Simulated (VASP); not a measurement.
Si (a cell with a defect): single point with LDA

The system is Si (a cell with a defect).

```
Si
1.0
     0.00000    5.43000    5.43000
     5.43000    0.00000    5.43000
     5.43000    5.43000    0.00000
Si
17
Direct
  0.99277 0.99345 0.99845
  0.14804 0.14872 0.05484
  0.02066 0.02137 0.43694
  0.10653 0.10714 0.62456
  0.99276 0.51566 0.99847
  0.11833 0.62225 0.13750
  0.98877 0.50088 0.50980
  0.10648 0.66212 0.62459
  0.51497 0.99345 0.99843
  0.62157 0.11899 0.13750
  0.50021 0.98944 0.50979
  0.66141 0.10716 0.62456
  0.48969 0.49036 0.02993
  0.62156 0.62226 0.13751
  0.50020 0.50088 0.50979
  0.61412 0.61479 0.65660
  0.28868 0.28941 0.63286
```

```yaml
Program: VASP 6.6.1
Task: single point
Functional: LDA
Potentials_or_basis: VASP PAW LDA potentials, release 64 (Si)
Cutoff: 520 eV
k_mesh: 2 × 2 × 2
Occupations: fermi-dirac, width 0.02 eV
Spin: no spin polarisation
```

| Item | Value |
| --- | --- |
| Pressure | 0.9 GPa |
| Largest force | 0.082 eV/Å |
| Band gap on the k mesh | zero (band 34 reaches 6.67 eV, above the bottom of band 35 at 6.62 eV) |

Forces on the atoms (eV/Å):
```
Si  -0.014 -0.014 -0.026
Si  -0.005 -0.006  0.005
Si  -0.031 -0.033  0.033
Si   0.015  0.014  0.013
Si   0.025 -0.013  0.013
Si  -0.009  0.017  0.009
Si   0.011 -0.023 -0.011
Si  -0.014  0.014 -0.015
Si  -0.013  0.026  0.014
Si   0.016 -0.008  0.009
Si  -0.023  0.010 -0.010
Si   0.015 -0.015 -0.015
Si  -0.025 -0.025  0.024
Si  -0.009 -0.009 -0.016
Si   0.011  0.011  0.023
Si   0.003  0.003 -0.003
Si   0.046  0.048 -0.047
```

Stress tensor (GPa, compression positive):
```
 0.88 -0.56  0.56
-0.56  0.89  0.56
 0.56  0.56  0.89
```

Levels at points of the mesh, in eV from the Fermi level:
```
           k point  band 31  band 32  band 33  band 34  band 35  band 36  band 37  band 38
(0.00, 0.00, 0.00)    -1.14    -0.65    -0.65    -0.43    -0.04    -0.04     0.24     0.24
(0.50, 0.00, 0.00)    -1.31    -1.28    -0.85    -0.16     0.21     0.69     0.92     1.05
(0.00, 0.50, 0.00)    -1.31    -1.28    -0.85    -0.16     0.21     0.69     0.92     1.05
(0.00, 0.00, 0.50)    -1.32    -1.23    -1.23    -0.21     0.40     0.40     1.17     1.17
(0.50, 0.50, 0.50)    -1.31    -1.28    -0.85    -0.16     0.21     0.69     0.92     1.05
(0.50, 0.50, 0.00)    -1.82    -1.65    -0.73     0.01     0.42     1.31     1.46     1.57
(0.00, 0.50, 0.50)    -1.82    -1.64    -0.73     0.01     0.42     1.31     1.46     1.57
(0.50, 0.00, 0.50)    -1.82    -1.65    -0.73     0.01     0.42     1.31     1.46     1.57
```

Run time: 100 s on 1 thread of Intel(R) Xeon(R) 6975P-C (Granite Rapids), on a shared host, peak memory 0.37 GiB.

Caveat: the k points lie up to 0.50 Å⁻¹ apart.
